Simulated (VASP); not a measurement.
# LaC2 (I4/mmm) in VASP: further runs

Runs on LaC2. Level: PBEsol. Tasks: single point.

Program: VASP 6.6.1. These are calculated values, not measurements. Logs are shortened: lines on timing, memory, paths and dates and some standing lists are left out, and cuts for length are marked.

**1. Starting point**

It takes space group I4/mmm (No. 139, tetragonal). Conventional cell: a = 3.892 Å, b = 3.892 Å, c = 6.526 Å, α = 90.00°, β = 90.00°, γ = 90.00°. La (site symmetry 4/mmm) has 10 C at 2.62 to 2.83 Å as nearest neighbours. C (site symmetry 4mm) is surrounded by 1 C at 1.29 Å.

The cell was built by a generator and needn't be a form met in nature.

**2. Single point, PBEsol**

The input, INCAR:

```
PREC = Accurate ; ENCUT = 520
EDIFF = 1E-7 ; ISMEAR = 0
SIGMA = 0.05 ; LREAL = F
LASPH = T ; NELM = 60
ALGO = Normal ; ISIF = 2
LWAVE = F ; LCHARG = F
GGA = PS ; NBANDS = 16
```

The input, KPOINTS:

```
Automatic mesh
0
Gamma
  12 12 12
```

The input, POSCAR:

```
LaC2
1.0
   -1.9459361136      1.9459361136      3.2630186826
    1.9459361136     -1.9459361136      3.2630186826
    1.9459361136      1.9459361136     -3.2630186826
La C
1 2
Direct
    0.0000000000      0.0000000000      0.0000000000
    0.4008077846      0.4008077846      0.0000000000
    0.5991922154      0.5991922154      0.0000000000
```

Potentials or basis: VASP PAW PBE potentials, release 64 (La, C).

On the command line:

```bash
cat potpaw_PBE.64/La/POTCAR potpaw_PBE.64/C/POTCAR > POTCAR
mpirun -np 1 vasp_std > vasp.out
```

OUTCAR:

```text
PREC = Accurate
   ENCUT = 520
   EDIFF = 1E-7
   ISMEAR = 0
   LREAL = F
   LASPH = T
   NELM = 60
   ISIF = 2
   GGA = PS

 ion  position               nearest neighbor table
   1  0.000  0.000  0.000-   2 2.62   3 2.62   3 2.83   2 2.83   3 2.83   3 2.83   3 2.83   2 2.83
                             2 2.83   2 2.83
   2  0.401  0.401  0.000-   3 1.29   1 2.62   1 2.83   1 2.83   1 2.83   1 2.83
   3  0.599  0.599  0.000-   2 1.29   1 2.62   1 2.83   1 2.83   1 2.83   1 2.83

  LATTYP: Found a body centered tetragonal cell.
 ALAT       =     3.8918722272
 C/A-ratio  =     1.6768375178

  Lattice vectors:

 A1 = (  -1.9459361136,   1.9459361136,   3.2630186826)
 A2 = (   1.9459361136,  -1.9459361136,   3.2630186826)
 A3 = (   1.9459361136,   1.9459361136,  -3.2630186826)

Analysis of symmetry for initial positions (statically):
=====================================================================
 Subroutine PRICEL returns:
 Original cell was already a primitive cell.

 Routine SETGRP: Setting up the symmetry group for a
 body centered tetragonal supercell.

 Subroutine GETGRP returns: Found 16 space group operations
 (whereof 16 operations were pure point group operations)
 out of a pool of 16 trial point group operations.

The static configuration has the point symmetry D_4h.

Analysis of symmetry for dynamics (positions and initial velocities):
=====================================================================
 Subroutine PRICEL returns:
 Original cell was already a primitive cell.

 Routine SETGRP: Setting up the symmetry group for a
 body centered tetragonal supercell.

 Subroutine GETGRP returns: Found 16 space group operations
 (whereof 16 operations were pure point group operations)
 out of a pool of 16 trial point group operations.

The dynamic configuration has the point symmetry D_4h.

 Subroutine INISYM returns: Found 16 space group operations
 (whereof 16 operations are pure point group operations),
 and found     1 'primitive' translations

----------------------------------------------------------------------------------------

                                     Primitive cell

  volume of cell :      49.4239

  direct lattice vectors                    reciprocal lattice vectors
    -1.945936114  1.945936114  3.263018683     0.000000000  0.256945743  0.153232344
     1.945936114 -1.945936114  3.263018683     0.256945743  0.000000000  0.153232344
     1.945936114  1.945936114 -3.263018683     0.256945743  0.256945743  0.000000000

  length of vectors
     4.268562479  4.268562479  4.268562479     0.299167622  0.299167622  0.363376154

  position of ions in fractional coordinates (direct lattice)
     0.000000000  0.000000000  0.000000000
     0.400807785  0.400807785  0.000000000
     0.599192215  0.599192215  0.000000000

  ion indices of the primitive-cell ions
   primitive index   ion index
                 1           1
                 2           2
                 3           3

----------------------------------------------------------------------------------------

 KPOINTS: Automatic mesh

Automatic generation of k-mesh.
 Grid dimensions read from file:
 generate k-points for:   12   12   12

 Generating k-lattice:

  Cartesian coordinates                     Fractional coordinates (reciprocal lattice)
     0.000000000  0.021412145  0.012769362     0.083333333  0.000000000 -0.000000000
     0.021412145  0.000000000  0.012769362     0.000000000  0.083333333 -0.000000000
     0.021412145  0.021412145  0.000000000     0.000000000  0.000000000  0.083333333

  Length of vectors
     0.024930635  0.024930635  0.030281346

  Shift w.r.t. Gamma in fractional coordinates (k-lattice)
     0.000000000  0.000000000  0.000000000

 Subroutine IBZKPT returns following result:
 ===========================================

 Found    163 irreducible k-points:

 Following reciprocal coordinates:
            Coordinates               Weight
  0.000000  0.000000  0.000000      1.000000
  0.083333 -0.000000  0.000000      8.000000
  0.166667 -0.000000  0.000000      8.000000
  0.250000  0.000000  0.000000      8.000000
  0.333333 -0.000000  0.000000      8.000000
  0.416667  0.000000  0.000000      8.000000
[... 16 lines left out ...]
  0.500000  0.166667  0.000000     16.000000
 -0.416667  0.166667 -0.000000     16.000000
 [... further k-points ...]
   k-points           NKPTS =    163   k-points in BZ     NKDIM =    163   number of bands    NBANDS=     16
   number of dos      NEDOS =    301   number of ions     NIONS =      3
   total plane-waves  NPLWV =  32768
   dimension x,y,z NGX =    32 NGY =   32 NGZ =   32
   dimension x,y,z NGXF=    64 NGYF=   64 NGZF=   64
   ions per type =               1   2
   NGX,Y,Z   is equivalent  to a cutoff of  12.46, 12.46, 12.46 a.u.
   NGXF,Y,Z  is equivalent  to a cutoff of  24.93, 24.93, 24.93 a.u.
 SYSTEM =  unknown system
   PREC   = accura    normal or accurate (medium, high low for compatibility)
   ISTART =      0    job   : 0-new  1-cont  2-samecut
   ICHARG =      2    charge: 1-file 2-atom 10-const
   ISPIN  =      1    spin polarized calculation?
   LNONCOLLINEAR =      F non collinear calculations
   LSORBIT =      F    spin-orbit coupling
   LASPH  =      T    aspherical Exc in radial PAW
   ENCUT  =  520.0 eV  38.22 Ry    6.18 a.u.   7.94  7.94  7.94*2*pi/ulx,y,z
   NELM   =     60;   NELMIN=  2; NELMDL= -5     # of ELM steps
   EDIFF  = 0.1E-06   stopping-criterion for ELM
   LREAL  =      F    real-space projection
   EDIFFG = 0.1E-05   stopping-criterion for IOM
   NSW    =      0    number of steps for IOM
   IBRION =     -1    ionic relax: 0-MD 1-quasi-New 2-CG
   NFREE  =      0    steps in history (QN), initial steepest desc. (CG)
   ISIF   =      2    stress and relaxation
   ISYM   =      2    0-nonsym 1-usesym 2-fastsym
   POTIM  = 0.5000    time-step for ionic-motion
   TEBEG  =    0.0;   TEEND  =   0.0 temperature during run
   PSTRESS=    0.0 pullay stress
   NELECT =      19.0000    total number of electrons
   NUPDOWN=      -1.0000    fix difference up-down
   EMIN   =  10.00;   EMAX   =-10.00  energy-range for DOS
   EFERMI =   0.00;   METHOD = LEGACY
   ISMEAR =     0;   SIGMA  =   0.05  broadening in eV -4-tet -1-fermi 0-gaus
   EFERMI_NEDOS =   21; number of points for ismear=-14 and -15
   IALGO  =     38    algorithm
   IMIX   =      4    mixing-type and parameters
     AMIX     =   0.40;   BMIX     =  1.00
     AMIX_MAG =   1.60;   BMIX_MAG =  1.00
  volume/ion in A,a.u.               =      16.47       111.18
  Fermi-wavevector in a.u.,A,eV,Ry     =   1.190366  2.249465 19.279059  1.416971
  Thomas-Fermi vector in A             =   2.326452
   LORBIT       =      0    0 simple, 1 ext, 2 COOP (PROOUT), +10 PAW based schemes
   GGA     = PS    functional components
   LHFCALC =     F    Hartree Fock is set to
   AEXX    =    0.0000 exact exchange contribution
   IVDW    =     0    specifies the selected vdW correction
   LEPSILON=     F    determine dielectric tensor
   LRPA    =     F    only Hartree local field effects (RPA)
 non-spin polarized calculation
 Gauss-broadening in eV      SIGMA  =   0.05
  energy-cutoff  :      520.00
  volume of cell :       49.42
 maximum number of plane-waves:      1364
   NGX = 15   NGY = 15   NGZ = 15

 number of electron      19.0000000 magnetization

 Free energy of the ion-electron system (eV)
  ---------------------------------------------------
  ext. energy  EPLUGINS =         0.00000000
  ---------------------------------------------------
  free energy    TOTEN  =       -25.02287353 eV

  energy without entropy =      -25.02122728  energy(sigma->0) =      -25.02205040

 E-fermi :   7.4179     XC(G=0): -10.5325

 val. band max:        7.4100256228   @ k =  -0.3333   0.5000   0.3333
 cond. band min:       7.4269225287   @ k =   0.2500   0.2500   0.1667
 fundamental gap:      0.0168969058
 Fermi energy:         7.4178741800

 k-point     1 :       0.0000    0.0000    0.0000
  band No.  band energies     occupation
      1     -24.8640      2.00000
      2      -8.3921      2.00000
      3      -8.3921      2.00000
      4      -8.2572      2.00000
      5      -7.2880      2.00000
      6       2.5654      2.00000
[... 8 lines left out ...]
     15      10.2539      0.00000
     16      10.3264      0.00000

 k-point     2 :       0.0833   -0.0000    0.0000
  band No.  band energies     occupation
      1     -24.8581      2.00000
      2      -8.5982      2.00000
      3      -8.3889      2.00000
      4      -8.2796      2.00000
      5      -7.0759      2.00000
      6       2.1368      2.00000
[... 8 lines left out ...]
     15      10.2652      0.00000
     16      10.3101      0.00000

 k-point     3 :       0.1667   -0.0000    0.0000
  band No.  band energies     occupation
      1     -24.8417      2.00000
      2      -8.9981      2.00000
      3      -8.3801      2.00000
      4      -8.3167      2.00000
      5      -6.6826      2.00000
      6       1.7222      2.00000
[... 8 lines left out ...]
     15      10.2796      0.00000
     16      10.2947      0.00000

 k-point     4 :       0.2500    0.0000    0.0000
  band No.  band energies     occupation
      1     -24.8191      2.00000
      2      -9.3904      2.00000
      3      -8.3678      2.00000
      4      -8.3635      2.00000
      5      -6.3013      2.00000
      6       1.3564      2.00000
[... 8 lines left out ...]
     15      10.2974      0.00000
     16      10.3085      0.00000

 k-point     5 :       0.3333   -0.0000    0.0000
  band No.  band energies     occupation
      1     -24.7964      2.00000
      2      -9.7046      2.00000
      3      -8.4091      2.00000
      4      -8.3552      2.00000
      5      -5.9964      2.00000
      6       1.0626      2.00000
[... 8 lines left out ...]
     15      10.3158      0.00000
     16      10.3248      0.00000

 k-point     6 :       0.4167    0.0000    0.0000
  band No.  band energies     occupation
      1     -24.7796      2.00000
      2      -9.9058      2.00000
      3      -8.4419      2.00000
      4      -8.3458      2.00000
      5      -5.8005      2.00000
      6       0.8695      2.00000
[... 8 lines left out ...]
     15      10.3175      0.00000
     16      10.3539      0.00000

 k-point     7 :       0.5000    0.0000    0.0000
  band No.  band energies     occupation
      1     -24.7734      2.00000
      2      -9.9750      2.00000
      3      -8.4538      2.00000
      4      -8.3424      2.00000
      5      -5.7328      2.00000
      6       0.8019      2.00000
[... 8 lines left out ...]
     15      10.3177      0.00000
     16      10.3662      0.00000

 k-point     8 :       0.0833    0.0833    0.0000
  band No.  band energies     occupation
      1     -24.8501      2.00000
      2      -8.7410      2.00000
      3      -8.4416      2.00000
      4      -8.3053      2.00000
      5      -6.8949      2.00000
      6       1.7529      2.00000
[... 8 lines left out ...]
     15      10.2591      0.00000
     16      10.3617      0.00000

 k-point     9 :       0.1667    0.0833    0.0000
  band No.  band energies     occupation
      1     -24.8325      2.00000
      2      -9.0710      2.00000
      3      -8.4641      2.00000
      4      -8.3383      2.00000
      5      -6.5745      2.00000
      6       1.4219      2.00000
[... 8 lines left out ...]
     15      10.2663      0.00000
     16      10.3383      0.00000
[... 172 lines left out ...]
 k-point    19 :       0.1667    0.1667    0.0000
  band No.  band energies     occupation
      1     -24.8150      2.00000
      2      -9.2200      2.00000
      3      -8.5807      2.00000
      4      -8.3706      2.00000
      5      -6.3924      2.00000
      6       1.1997      2.00000
[... 8 lines left out ...]
     15      10.2630      0.00000
     16      10.3467      0.00000

 k-point    20 :       0.2500    0.1667   -0.0000
  band No.  band energies     occupation
      1     -24.7939      2.00000
      2      -9.4326      2.00000
      3      -8.6296      2.00000
      4      -8.4103      2.00000
      5      -6.2257      2.00000
      6       1.0556      2.00000
[... 8 lines left out ...]
     15      10.2657      0.00000
     16      10.3352      0.00000

 k-point    21 :       0.3333    0.1667    0.0000
  band No.  band energies     occupation
      1     -24.7747      2.00000
      2      -9.6363      2.00000
      3      -8.6189      2.00000
      4      -8.4465      2.00000
      5      -6.1155      2.00000
      6       0.9936      2.00000
[... 8 lines left out ...]
     15      10.2643      0.00000
     16      10.3224      0.00000

 k-point    22 :       0.4167    0.1667    0.0000
  band No.  band energies     occupation
      1     -24.7627      2.00000
      2      -9.7697      2.00000
      3      -8.5791      2.00000
      4      -8.4717      2.00000
      5      -6.0661      2.00000
      6       1.0228      2.00000
[... 8 lines left out ...]
     15      10.2484      0.00000
     16      10.3288      0.00000

 k-point    23 :       0.5000    0.1667    0.0000
  band No.  band energies     occupation
      1     -24.7612      2.00000
      2      -9.8015      2.00000
      3      -8.5373      2.00000
      4      -8.4783      2.00000
      5      -6.0664      2.00000
      6       1.1499      2.00000
[... 8 lines left out ...]
     15      10.2451      0.00000
     16      10.3458      0.00000

 k-point    24 :      -0.4167    0.1667   -0.0000
  band No.  band energies     occupation
      1     -24.7706      2.00000
      2      -9.7238      2.00000
      3      -8.5279      2.00000
      4      -8.4480      2.00000
      5      -6.1074      2.00000
      6       1.3733      2.00000
[... 8 lines left out ...]
     15      10.2267      0.00000
     16      10.3677      0.00000

 [... further k-points ...]
[... 5 lines left out ...]
  --------------------------------------------------------------------------------------
  -------------------------------------------------------------------------------------
  Total       -0.0110184     -0.0110184      0.1361357      0.0000000     -0.0000000      0.0000000
  in kB       -0.3571838     -0.3571838      4.4131225      0.0000000     -0.0000000      0.0000000
  external PRESSURE =       1.2329183 kB  Pullay stress =       0.0000000 kB

 VOLUME and BASIS-vectors are now :
 -----------------------------------------------------------------------------
  energy-cutoff  :      520.00
  volume of cell :       49.42
      direct lattice vectors                 reciprocal lattice vectors
    -1.945936114  1.945936114  3.263018683     0.000000000  0.256945743  0.153232344
     1.945936114 -1.945936114  3.263018683     0.256945743  0.000000000  0.153232344
     1.945936114  1.945936114 -3.263018683     0.256945743  0.256945743  0.000000000

 POSITION                                       TOTAL-FORCE (eV/Angst)
 -----------------------------------------------------------------------------------
      0.00000      0.00000      0.00000        -0.000000     -0.000000      0.000000
      0.00000      0.00000      2.61569         0.000000      0.000000     -0.137906
      0.00000      0.00000      3.91035        -0.000000     -0.000000      0.137906
 -----------------------------------------------------------------------------------
    total drift:                               -0.000000     -0.000000      0.000000

  FREE ENERGIE OF THE ION-ELECTRON SYSTEM (eV)
  ---------------------------------------------------
  free  energy   TOTEN  =       -25.0228735267 eV

  energy  without entropy=      -25.0212272787  energy(sigma->0) =      -25.02205040
```

It took 53 s on 1 thread of Intel Xeon 6975P-C (Granite Rapids), shared host; peak memory 0.29 GiB.

What came out:

* Free energy: -25.0229 eV
* Pressure: 0.1 GPa
* Largest force: 0.138 eV/Å
* Band gap on the k mesh: none (metal or under the smearing width)

Forces in eV/Å, atoms in the order of the input:
```
La   0.000  0.000  0.000
C    0.000  0.000 -0.138
C    0.000  0.000  0.138
```

Stress tensor (GPa, compression positive):
```
-0.04  0.00  0.00
 0.00 -0.04  0.00
 0.00  0.00  0.44
```

Caveat: the PAW data sets were made with another functional, which shifts forces and pressure a little. Spin-orbit coupling is left out, which matters for the levels of La.

**3. Single point, PBEsol**

This run uses another cell than the first one, of 16.80 Å³/atom, 1.020 times its volume.

The input, INCAR:

```
SYSTEM = LaC2
ALGO = Normal
EDIFF = 1E-7
ENCUT = 520
GGA = PS
ISIF = 2
ISMEAR = 0
LASPH = .True.
LCHARG = .True.
LELF = .True.
LREAL = .False.
LVHAR = .True.
LWAVE = .False.
NBANDS = 16
NELM = 100
PREC = Accurate
SIGMA = 0.05
```

The input, KPOINTS:

```
k-points
0
Gamma
  12 12 12
  0 0 0
```

The input, POSCAR:

```
LaC2
1.0
   -1.9613252126      1.9613252126      3.2762547661
    1.9613252126     -1.9613252126      3.2762547661
    1.9613252126      1.9613252126     -3.2762547661
La C
1 2
Direct
    0.0000000000      0.0000000000      0.0000000000
    0.4011480205      0.4011480205      0.0000000000
    0.5988519795      0.5988519795      0.0000000000
```

Potentials or basis: VASP PAW PBE potentials, release 64 (La, C).

On the command line:

```bash
cat potpaw_PBE.64/La/POTCAR potpaw_PBE.64/C/POTCAR > POTCAR
mpirun -np 1 vasp_std > vasp.out
```

Wall time 57 s (1 thread of Intel Xeon 6975P-C (Granite Rapids), shared host); peak memory 0.29 GiB.

The run converged. Its results:

- Free energy: -25.0171 eV
- Pressure: -1.7 GPa
- Largest force: 0.136 eV/Å
- Band gap on the k mesh: none (metal or under the smearing width)

Forces on the atoms (eV/Å):
```
La   0.000  0.000  0.000
C    0.000  0.000 -0.136
C    0.000  0.000  0.136
```

Stress tensor (GPa, compression positive):
```
-1.89  0.00  0.00
 0.00 -1.89  0.00
 0.00  0.00 -1.45
```

Levels at points of the mesh, in eV from the Fermi level:
```csv
k point,band 6,band 7,band 8,band 9,band 10,band 11,band 12,band 13,band 14,band 15
"(0.00, 0.00, 0.00)",-4.87,-4.79,-3.15,-3.15,-0.11,-0.11,0.55,2.05,2.68,2.71
"(0.50, 0.00, 0.00)",-6.59,-4.92,-4.55,-2.19,1.12,1.61,2.20,2.64,2.67,2.77
"(0.50, 0.50, 0.00)",-5.00,-3.51,-3.43,-3.03,-2.28,2.32,2.39,2.44,2.61,2.71
"(0.50, 0.50, 0.50)",-5.35,-3.34,-3.34,-2.63,-0.73,2.48,2.51,2.54,2.54,2.57
```

Caveat: the PAW data sets were made with another functional, which shifts forces and pressure a little.

(Part 1 of 2 ends here.)
